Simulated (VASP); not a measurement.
# Pt₆S₁₁: nudged elastic band

Pt₆S₁₁, defect, 17 atoms in the cell. PBE, nudged elastic band; PAW potentials Pt, S (PBE set).

Path: a S atom hops into a neighbouring S vacancy; Moving images: 3; Length of the hop (Å): 3.069.

## Input

INCAR.step1:
```
  PREC = Normal
  ENCUT = 300
  EDIFF = 1E-6
  ISMEAR = 0
  SIGMA = 0.05
  LREAL = False
  LASPH = True
  NELM = 100
  ALGO = Normal
  LWAVE = False
  LCHARG = False
  ISYM = 0
  IBRION = 2
  NSW = 100
  ISIF = 2
  EDIFFG = -0.02
  POTIM = 0.5
  KPAR = 6
```

INCAR.step3, as INCAR.step1 but for:
```
- IBRION = 2
- ISIF = 2
- EDIFFG = -0.02
- POTIM = 0.5
- KPAR = 6
+ IBRION = 1
+ POTIM = 0.3
+ EDIFFG = -0.05
+ SPRING = -5
+ IMAGES = 3
+ KPAR = 2
```

KPOINTS:
```
k-points
0
Gamma
  3 2 3
```

00/POSCAR:
```
Pt6S11
1.0
    7.0864000000      0.0000000000      0.0000000000
   -5.3148000000      9.2055036321      0.0000000000
    0.0000000000      0.0000000000      5.0388000000
Pt S
6 11
Direct
    0.0064362784      0.0032204078      0.0021711385
    0.9992986235      0.3323987328      0.0037157451
    0.9986482844      0.6663221590      0.9958686029
    0.4984887873      0.0029664175      0.0037713356
    0.4946873315      0.3262332473      0.0050535132
    0.5020398639      0.6682355946      0.9963745542
    0.3326316095      0.4406854561      0.7582631235
    0.3345377516      0.7816410005      0.7527879082
    0.8337522594      0.1118983366      0.7568500238
    0.8277039969      0.4397760147      0.7576728636
    0.8377380374      0.7815010013      0.7491946800
    0.1684650719      0.2197935145      0.2449872181
    0.1666572952      0.5560091367      0.2413875396
    0.1695195034      0.8928757310      0.2379436142
    0.6615621094      0.2199534326      0.2457985926
    0.6675206032      0.5564507225      0.2382005704
    0.6669792595      0.8889279833      0.2369589766
```

01/POSCAR:
```
Pt6S11
1.0
    7.0864000000      0.0000000000      0.0000000000
   -5.3148000000      9.2055036321      0.0000000000
    0.0000000000      0.0000000000      5.0388000000
Pt S
6 11
Direct
   -0.0183630417     -0.0117319872     -0.0034674648
    0.9952819312      0.3349653303      0.0077338340
    0.9960679430      0.6679044446      1.0062151960
    0.4966451464      0.0040683879      0.0096170333
    0.5191449169      0.3430273477      0.0000826367
    0.4983463241      0.6698163920      1.0068717545
    0.3300308212      0.4446882447      0.7643241440
    0.3310874619      0.7822552611      0.7624075314
    0.8289238963      0.1136351783      0.7609517996
    0.8305091429      0.4447236024      0.7638778753
    0.8312433633      0.7795225130      0.7578648566
    0.2077098249      0.1941670262      0.1369408729
    0.1636000898      0.5569861963      0.2515437568
    0.1658217806      0.8926309894      0.2481169242
    0.6633366932      0.2224652631      0.2541185171
    0.6646189162      0.5587083933      0.2516045633
    0.6626614561      0.8910563058      0.2481961692
```

02/POSCAR:
```
Pt6S11
1.0
    7.0864000000      0.0000000000      0.0000000000
   -5.3148000000      9.2055036321      0.0000000000
    0.0000000000      0.0000000000      5.0388000000
Pt S
6 11
Direct
   -0.0409919055     -0.0186011467      0.0113275708
    0.9944648236      0.3353962005      0.0127862717
    0.9947031536      0.6691918576      1.0129499197
    0.4957312566      0.0044730813      0.0139196120
    0.5311879855      0.3584704270      0.0153783066
    0.4954929253      0.6706774230      1.0137559623
    0.3275289092      0.4472704666      0.7703974512
    0.3286508142      0.7825413948      0.7685410645
    0.8258004674      0.1152388357      0.7656637002
    0.8320366596      0.4476317186      0.7687948145
    0.8273234526      0.7787118541      0.7641398257
    0.2450980383      0.1699346404      0.0133529395
    0.1615452651      0.5573278867      0.2581648187
    0.1626671681      0.8925988135      0.2563084285
    0.6643956120      0.2246304463      0.2610421865
    0.6628726259      0.5611574256      0.2625660621
    0.6581594147      0.8922375638      0.2579110653
```

03/POSCAR:
```
Pt6S11
1.0
    7.0864000000      0.0000000000      0.0000000000
   -5.3148000000      9.2055036321      0.0000000000
    0.0000000000      0.0000000000      5.0388000000
Pt S
6 11
Direct
   -0.0289488393     -0.0031580683      0.0266232414
    0.9935509330      0.3358008922      0.0170888507
    0.9918497549      0.6700528888      1.0198341281
    0.4949141497      0.0049039532      0.0189720495
    0.5085591248      0.3516012688      0.0301733409
    0.4941281360      0.6719648358      1.0204906857
    0.3243742957      0.4472382901      0.7785889542
    0.3265959912      0.7828830869      0.7751621259
    0.8268593862      0.1174040188      0.7725873666
    0.8275346157      0.4488129766      0.7785097098
    0.8255771628      0.7811608865      0.7751013233
    0.2824862517      0.1457022542     -0.1102349945
    0.1591086157      0.5576140186      0.2642983523
    0.1601652571      0.8951810360      0.2623817373
    0.6612721829      0.2262341039      0.2657540902
    0.6589527150      0.5603467670      0.2688410329
    0.6596869334      0.8951456798      0.2628280057
```

04/POSCAR:
```
Pt6S11
1.0
    7.0864000000      0.0000000000      0.0000000000
   -5.3148000000      9.2055036321      0.0000000000
    0.0000000000      0.0000000000      5.0388000000
Pt S
6 11
Direct
   -0.0044912568      0.0136360308      0.0216523654
    0.9917072908      0.3369028603      0.0229345485
    0.9881562152      0.6716336865      1.0303313290
    0.4908974585      0.0074705530      0.0229901382
    0.4837598089      0.3366488760      0.0245347377
    0.4915477944      0.6735471213      1.0308372781
    0.3206765720      0.4469935476      0.7887622622
    0.3235387881      0.7838601491      0.7853183425
    0.8286339699      0.1199158490      0.7809072867
    0.8232168083      0.4509412992      0.7897469012
    0.8226754761      0.7834185571      0.7885053141
    0.3217310040      0.1200757647     -0.2182813406
    0.1556583234      0.5582282765      0.2739179761
    0.1575644701      0.8991838253      0.2684427600
    0.6564438198      0.2279709459      0.2698558704
    0.6524580408      0.5583682793      0.2775112119
    0.6624920828      0.9000932673      0.2690330188
```

POSCAR.step1:
```
Pt6S11
1.0
    7.0864000000      0.0000000000      0.0000000000
   -5.3148000000      9.2055036321      0.0000000000
    0.0000000000      0.0000000000      5.0388000000
Pt S
6 11
Direct
    0.0000000000      0.0000000000      0.0000000000
    0.0000000000      0.3333333333      0.0000000000
    0.0000000000      0.6666666667      0.0000000000
    0.5000000000      0.0000000000      0.0000000000
    0.5000000000      0.3333333333      0.0000000000
    0.5000000000      0.6666666667      0.0000000000
    0.3333333334      0.4444444444      0.7730000000
    0.3333333334      0.7777777778      0.7730000000
    0.8333333333      0.1111111111      0.7730000000
    0.8333333333      0.4444444444      0.7730000000
    0.8333333333      0.7777777778      0.7730000000
    0.1666666666      0.2222222222      0.2270000000
    0.1666666666      0.5555555556      0.2270000000
    0.1666666666      0.8888888889      0.2270000000
    0.6666666666      0.2222222222      0.2270000000
    0.6666666666      0.5555555556      0.2270000000
    0.6666666666      0.8888888889      0.2270000000
```

POSCAR.step2:
```
Pt6S11
1.0
    7.0864000000      0.0000000000      0.0000000000
   -5.3148000000      9.2055036321      0.0000000000
    0.0000000000      0.0000000000      5.0388000000
Pt S
6 11
Direct
    0.0000000000      0.0000000000      0.0000000000
    0.0000000000      0.3333333333      0.0000000000
    0.0000000000      0.6666666667      0.0000000000
    0.5000000000      0.0000000000      0.0000000000
    0.5000000000      0.3333333333      0.0000000000
    0.5000000000      0.6666666667      0.0000000000
    0.3333333334      0.4444444444      0.7730000000
    0.3333333334      0.7777777778      0.7730000000
    0.8333333333      0.1111111111      0.7730000000
    0.8333333333      0.4444444444      0.7730000000
    0.8333333333      0.7777777778      0.7730000000
    0.3333333334      0.1111111111     -0.2270000000
    0.1666666666      0.5555555556      0.2270000000
    0.1666666666      0.8888888889      0.2270000000
    0.6666666666      0.2222222222      0.2270000000
    0.6666666666      0.5555555556      0.2270000000
    0.6666666666      0.8888888889      0.2270000000
```

Commands (each step's output is kept before the next begins):
```
cat potpaw_PBE.64/Pt/POTCAR potpaw_PBE.64/S/POTCAR > POTCAR
cp INCAR.step1 INCAR
cp POSCAR.step1 POSCAR
mpirun -np 6 vasp_std > vasp.out
cp POSCAR.step2 POSCAR
mpirun -np 6 vasp_std > vasp.out
# 00 and 04 hold the relaxed ends, the second shifted as a whole so that the mean position stays; the images between are interpolated (pair-distance (IDPP))
cp INCAR.step3 INCAR
mpirun -np 6 vasp_std > vasp.out
```

## Result

- Barrier (eV): 3.619
- Barrier of the reverse step (eV): 3.619
- Energy of the second end over the first (eV): 0.000
- Top of the path (share of its length): 0.50
- Length of the path (Å): 4.31
- Steps of the band: 19
- Ionic steps, all stages: 49
- Electronic steps, all stages: 719

Energy along the relaxed band:

| Image | Distance along the path (Å) | Energy above the first end (eV) | Slope along the path (eV/Å) | Largest force across the path (eV/Å) |
|---|---|---|---|---|
| 0 | 0.000 | 0.000 | relaxed end |  |
| 1 | 1.079 | 1.384 | 2.768 | 0.041 |
| 2 | 2.156 | 3.619 | 0.011 | 0.036 |
| 3 | 3.233 | 1.384 | -2.768 | 0.041 |
| 4 | 4.312 | 0.000 | relaxed end |  |

The cell is PtS2 (18 atoms) with one S atom missing.

The two ends have the same energy within 0.01 eV.

Limits: the cell holds 17 atoms, so the vacancy or interstitial meets its own images and the barrier isn't that of a lone defect.

VASP 6.6.1 took 518 s on 6 cores (Intel Xeon 6975P-C (Granite Rapids)), a shared host.
